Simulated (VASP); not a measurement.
# Cu5C2 in VASP: notebook

One slab, Cu5C2, is run at these levels: vdW-DF, vdW-DF2, optB88-vdW; tasks: single point.

All numbers are computed with VASP 6.6.1; they aren't measurements. Logs are shortened: lines on timing, memory, paths and dates and some standing lists are left out, and cuts for length are marked.

## (1) Starting point

The cell holds a slab with vacuum, 7 atoms: a = 2.556 Å, b = 2.556 Å, c = 29.348 Å, α = 90.00°, β = 90.00°, γ = 120.00°.

The cell was built by a generator and needn't be a form met in nature.

## (2) Single point, vdW-DF

INCAR

```
AGGAC = 0.0
ALGO = Normal
EDIFF = 1E-6
ENCUT = 520
GGA = RE
ISIF = 2
ISMEAR = -1
LASPH = True
LCHARG = False
LREAL = False
LUSE_VDW = True
LWAVE = False
NELM = 100
PREC = Accurate
SIGMA = 0.05
```

KPOINTS

```
k-points
0
Gamma
  12 12 1
```

POSCAR

```
Cu5C2
1.0
    2.5560000000      0.0000000000      0.0000000000
   -1.2780000000      2.2135609321      0.0000000000
    0.0000000000      0.0000000000     29.3480000000
Cu C
5 2
Direct
    0.0000000000      0.0000000000      0.2214801690
    0.3333333333      0.6666666667      0.2925923402
    0.6666666667      0.3333333333      0.3637045114
    0.0000000000      0.0000000000      0.4348166826
    0.3333333333      0.6666666667      0.5059288538
    0.3333333333      0.6666666667      0.7785198310
    0.6666666667      0.3333333333      0.7785198310
```

Potentials or basis: VASP PAW PBE potentials, release 64 (Cu, C).

Command:

```bash
> cat potpaw_PBE.64/Cu/POTCAR potpaw_PBE.64/C/POTCAR > POTCAR
> mpirun -np 1 vasp_std > vasp.out
```

OUTCAR:

```text
EDIFF = 1E-6
   ENCUT = 520
   GGA = RE
   ISIF = 2
   ISMEAR = -1
   LASPH = True
   LREAL = False
   NELM = 100
   PREC = Accurate

 ion  position               nearest neighbor table
   1  0.000  0.000  0.221-   2 2.56   2 2.56   2 2.56
   2  0.333  0.667  0.293-   1 2.56   3 2.56   3 2.56   1 2.56   1 2.56   3 2.56
   3  0.667  0.333  0.364-   2 2.56   4 2.56   2 2.56   4 2.56   4 2.56   2 2.56
   4  0.000  0.000  0.435-   3 2.56   5 2.56   3 2.56   5 2.56   3 2.56   5 2.56
   5  0.333  0.667  0.506-   4 2.56   4 2.56   4 2.56
   6  0.333  0.667  0.779-   7 1.48   7 1.48   7 1.48
   7  0.667  0.333  0.779-   6 1.48   6 1.48   6 1.48

  LATTYP: Found a hexagonal cell.
 ALAT       =     2.5560000000
 C/A-ratio  =    11.4820031299

  Lattice vectors:

 A1 = (   2.5560000000,   0.0000000000,   0.0000000000)
 A2 = (  -1.2780000000,   2.2135609321,   0.0000000000)
 A3 = (   0.0000000000,   0.0000000000,  29.3480000000)

Analysis of symmetry for initial positions (statically):
=====================================================================
 Subroutine PRICEL returns:
 Original cell was already a primitive cell.

 Routine SETGRP: Setting up the symmetry group for a
 hexagonal supercell.

 Subroutine GETGRP returns: Found  6 space group operations
 (whereof  6 operations were pure point group operations)
 out of a pool of 24 trial point group operations.

The static configuration has the point symmetry C_3v.

Analysis of symmetry for dynamics (positions and initial velocities):
=====================================================================
 Subroutine PRICEL returns:
 Original cell was already a primitive cell.

 Routine SETGRP: Setting up the symmetry group for a
 hexagonal supercell.

 Subroutine GETGRP returns: Found  6 space group operations
 (whereof  6 operations were pure point group operations)
 out of a pool of 24 trial point group operations.

The dynamic configuration has the point symmetry C_3v.

 Subroutine INISYM returns: Found  6 space group operations
 (whereof  6 operations are pure point group operations),
 and found     1 'primitive' translations

----------------------------------------------------------------------------------------

                                     Primitive cell

  volume of cell :     166.0469

  direct lattice vectors                    reciprocal lattice vectors
     2.556000000  0.000000000  0.000000000     0.391236307  0.225880387  0.000000000
    -1.278000000  2.213560932  0.000000000     0.000000000  0.451760774  0.000000000
     0.000000000  0.000000000 29.348000000     0.000000000  0.000000000  0.034073872

  length of vectors
     2.556000000  2.556000000 29.348000000     0.451760774  0.451760774  0.034073872

  position of ions in fractional coordinates (direct lattice)
     0.000000000  0.000000000  0.221480169
     0.333333333  0.666666667  0.292592340
     0.666666667  0.333333333  0.363704511
     0.000000000  0.000000000  0.434816683
     0.333333333  0.666666667  0.505928854
     0.333333333  0.666666667  0.778519831
     0.666666667  0.333333333  0.778519831

  ion indices of the primitive-cell ions
   primitive index   ion index
                 1           1
                 2           2
                 3           3
                 4           4
                 5           5
                 6           6
                 7           7

----------------------------------------------------------------------------------------

 KPOINTS: k-points

Automatic generation of k-mesh.
 Grid dimensions read from file:
 generate k-points for:   12   12    1

 Generating k-lattice:

  Cartesian coordinates                     Fractional coordinates (reciprocal lattice)
     0.032603026  0.018823366  0.000000000     0.083333333  0.000000000  0.000000000
     0.000000000  0.037646731  0.000000000     0.000000000  0.083333333  0.000000000
     0.000000000  0.000000000  0.034073872     0.000000000  0.000000000  1.000000000

  Length of vectors
     0.037646731  0.037646731  0.034073872

  Shift w.r.t. Gamma in fractional coordinates (k-lattice)
     0.000000000  0.000000000  0.000000000

 Subroutine IBZKPT returns following result:
 ===========================================

 Found     19 irreducible k-points:

 Following reciprocal coordinates:
            Coordinates               Weight
  0.000000  0.000000  0.000000      1.000000
  0.083333 -0.000000  0.000000      6.000000
  0.166667  0.000000  0.000000      6.000000
  0.250000 -0.000000  0.000000      6.000000
  0.333333  0.000000  0.000000      6.000000
  0.416667  0.000000  0.000000      6.000000
[... 11 lines left out ...]
  0.333333  0.250000  0.000000     12.000000
  0.333333  0.333333  0.000000      2.000000
   k-points           NKPTS =     19   k-points in BZ     NKDIM =     19   number of bands    NBANDS=     37
   number of dos      NEDOS =    301   number of ions     NIONS =      7
   total plane-waves  NPLWV =  89600
   dimension x,y,z NGX =    20 NGY =   20 NGZ =  224
   dimension x,y,z NGXF=    40 NGYF=   40 NGZF=  448
   ions per type =               5   2
   NGX,Y,Z   is equivalent  to a cutoff of  13.01, 13.01, 12.69 a.u.
   NGXF,Y,Z  is equivalent  to a cutoff of  26.02, 26.02, 25.38 a.u.
 SYSTEM =  unknown system
   PREC   = accura    normal or accurate (medium, high low for compatibility)
   ISTART =      0    job   : 0-new  1-cont  2-samecut
   ICHARG =      2    charge: 1-file 2-atom 10-const
   ISPIN  =      1    spin polarized calculation?
   LNONCOLLINEAR =      F non collinear calculations
   LSORBIT =      F    spin-orbit coupling
   LASPH  =      T    aspherical Exc in radial PAW
   ENCUT  =  520.0 eV  38.22 Ry    6.18 a.u.   4.75  4.75 54.57*2*pi/ulx,y,z
   NELM   =    100;   NELMIN=  2; NELMDL= -5     # of ELM steps
   EDIFF  = 0.1E-05   stopping-criterion for ELM
   LREAL  =      F    real-space projection
   EDIFFG = 0.1E-04   stopping-criterion for IOM
   NSW    =      0    number of steps for IOM
   IBRION =     -1    ionic relax: 0-MD 1-quasi-New 2-CG
   NFREE  =      0    steps in history (QN), initial steepest desc. (CG)
   ISIF   =      2    stress and relaxation
   ISYM   =      2    0-nonsym 1-usesym 2-fastsym
   POTIM  = 0.5000    time-step for ionic-motion
   TEBEG  =    0.0;   TEEND  =   0.0 temperature during run
   PSTRESS=    0.0 pullay stress
   NELECT =      63.0000    total number of electrons
   NUPDOWN=      -1.0000    fix difference up-down
   EMIN   =  10.00;   EMAX   =-10.00  energy-range for DOS
   EFERMI =   0.00;   METHOD = LEGACY
   ISMEAR =    -1;   SIGMA  =   0.05  broadening in eV -4-tet -1-fermi 0-gaus
   EFERMI_NEDOS =   21; number of points for ismear=-14 and -15
   IALGO  =     38    algorithm
   IMIX   =      4    mixing-type and parameters
     AMIX     =   0.40;   BMIX     =  1.00
     AMIX_MAG =   1.60;   BMIX_MAG =  1.00
  volume/ion in A,a.u.               =      23.72       160.08
  Fermi-wavevector in a.u.,A,eV,Ry     =   1.185163  2.239633 19.110896  1.404611
  Thomas-Fermi vector in A             =   2.321362
   LORBIT       =      0    0 simple, 1 ext, 2 COOP (PROOUT), +10 PAW based schemes
   GGA     = RE    functional components
   LHFCALC =     F    Hartree Fock is set to
   AEXX    =    0.0000 exact exchange contribution
   IVDW_NL    =     1    kernel type
   BPARAM     = 6.3000
   IVDW    =     0    specifies the selected vdW correction
   LEPSILON=     F    determine dielectric tensor
   LRPA    =     F    only Hartree local field effects (RPA)
 non-spin polarized calculation
  energy-cutoff  :      520.00
  volume of cell :      166.05
 maximum number of plane-waves:      4496
 NGX is ok and might be reduce to    20
   NGX =  9   NGY =  9   NGZ =109

 number of electron      63.0000011 magnetization

 Free energy of the ion-electron system (eV)
  ---------------------------------------------------
  ext. energy  EPLUGINS =         0.00000000
  ---------------------------------------------------
  free energy    TOTEN  =       -14.35573409 eV

  energy without entropy =      -14.33611093  energy(sigma->0) =      -14.34592251

 E-fermi :   0.6958     XC(G=0):  -6.8499

 val. band max:        0.6774237775   @ k =   0.4167   0.0000   0.0000
 cond. band min:       0.7048115652   @ k =   0.3333   0.3333   0.0000
 fundamental gap:      0.0273877877
 Fermi energy:         0.6958208756

 k-point     1 :       0.0000    0.0000    0.0000
  band No.  band energies     occupation
      1     -17.9593      2.00000
      2      -8.2037      2.00000
      3      -7.3529      2.00000
      4      -6.1809      2.00000
      5      -6.0240      2.00000
      6      -4.8248      2.00000
[... 29 lines left out ...]
     36       3.2350      0.00000
     37       4.0948      0.00000

 k-point     2 :       0.0833   -0.0000    0.0000
  band No.  band energies     occupation
      1     -17.8064      2.00000
      2      -7.9810      2.00000
      3      -7.1367      2.00000
      4      -6.0023      2.00000
      5      -5.8205      2.00000
      6      -4.6423      2.00000
[... 29 lines left out ...]
     36       3.4439      0.00000
     37       4.3015      0.00000

 k-point     3 :       0.1667    0.0000    0.0000
  band No.  band energies     occupation
      1     -17.3496      2.00000
      2      -7.3303      2.00000
      3      -6.5124      2.00000
      4      -5.4718      2.00000
      5      -5.2518      2.00000
      6      -4.6417      2.00000
[... 29 lines left out ...]
     36       4.0691      0.00000
     37       4.9182      0.00000

 k-point     4 :       0.2500   -0.0000    0.0000
  band No.  band energies     occupation
      1     -16.5956      2.00000
      2      -6.6057      2.00000
      3      -6.3209      2.00000
      4      -5.5822      2.00000
      5      -4.6086      2.00000
      6      -4.5116      2.00000
[... 29 lines left out ...]
     36       5.1061      0.00000
     37       5.9260      0.00000
[... 483 lines left out ...]
      1     -13.9953      2.00000
      2      -9.6430      2.00000
      3      -7.6858      2.00000
      4      -3.8251      2.00000
      5      -3.6705      2.00000
      6      -3.5010      2.00000
[... 29 lines left out ...]
     36       7.1414      0.00000
     37       7.4621      0.00000

 k-point    18 :       0.3333    0.2500    0.0000
  band No.  band energies     occupation
      1     -12.7243      2.00000
      2     -10.9171      2.00000
      3      -8.3391      2.00000
      4      -3.5024      2.00000
      5      -3.4873      2.00000
      6      -3.3198      2.00000
[... 29 lines left out ...]
     36       5.7715      0.00000
     37       6.7551      0.00000

 k-point    19 :       0.3333    0.3333    0.0000
  band No.  band energies     occupation
      1     -11.6304      2.00000
      2     -11.6304      2.00000
      3      -9.0200      2.00000
      4      -3.2823      2.00000
      5      -3.2293      2.00000
      6      -3.2292      2.00000
[... 29 lines left out ...]
     36       5.1430      0.00000
     37       6.1309      0.00000

------------------------ aborting loop because EDIFF is reached ----------------------------------------

  FORCE on cell =-STRESS in cart. coord.  units (eV):
  Direction    XX          YY          ZZ          XY          YZ          ZX
  --------------------------------------------------------------------------------------
  -------------------------------------------------------------------------------------
  Total       -1.3414052     -1.3414052      2.2332259      0.0000000      0.0000000     -0.0000000
  in kB      -12.9431427    -12.9431427     21.5482696      0.0000000      0.0000000     -0.0000000
  external PRESSURE =      -1.4460053 kB  Pullay stress =       0.0000000 kB

 VOLUME and BASIS-vectors are now :
 -----------------------------------------------------------------------------
  energy-cutoff  :      520.00
  volume of cell :      166.05
      direct lattice vectors                 reciprocal lattice vectors
     2.556000000  0.000000000  0.000000000     0.391236307  0.225880387  0.000000000
    -1.278000000  2.213560932  0.000000000     0.000000000  0.451760774  0.000000000
     0.000000000  0.000000000 29.348000000     0.000000000  0.000000000  0.034073872

 POSITION                                       TOTAL-FORCE (eV/Angst)
 -----------------------------------------------------------------------------------
      0.00000      0.00000      6.50000        -0.000000      0.000000     -0.289046
     -0.00000      1.47571      8.58700         0.000000      0.000000      0.035965
      1.27800      0.73785     10.67400         0.000000     -0.000000      0.000122
      0.00000      0.00000     12.76100         0.000000      0.000000     -0.035047
     -0.00000      1.47571     14.84800        -0.000000     -0.000000      0.290682
     -0.00000      1.47571     22.84800        -0.000000      0.000000     -0.001337
      1.27800      0.73785     22.84800        -0.000000      0.000000     -0.001339
 -----------------------------------------------------------------------------------
    total drift:                                0.000002     -0.000001     -0.006360

  FREE ENERGIE OF THE ION-ELECTRON SYSTEM (eV)
  ---------------------------------------------------
  free  energy   TOTEN  =       -14.3557340936 eV

  energy  without entropy=      -14.3361109325  energy(sigma->0) =      -14.34592251

Total vdW correction in eV:     12.3227260
```

It took 8.2 min on 1 thread of Intel Xeon Platinum 8488C (Sapphire Rapids), shared host; peak memory 0.76 GiB.

Results:

* Free energy: -14.3557 eV
* Largest force: 0.291 eV/Å
* Band gap on the k mesh: none (metal or under the smearing width)

Forces on the atoms (eV/Å):
```
Cu   0.000  0.000 -0.289
Cu   0.000  0.000  0.036
Cu   0.000  0.000  0.000
Cu   0.000  0.000 -0.035
Cu   0.000  0.000  0.291
C    0.000  0.000 -0.001
C    0.000  0.000 -0.001
```

Caveat: the PAW data sets were made with another functional, which shifts forces and pressure a little.

(Continued in part 2 of 2.)
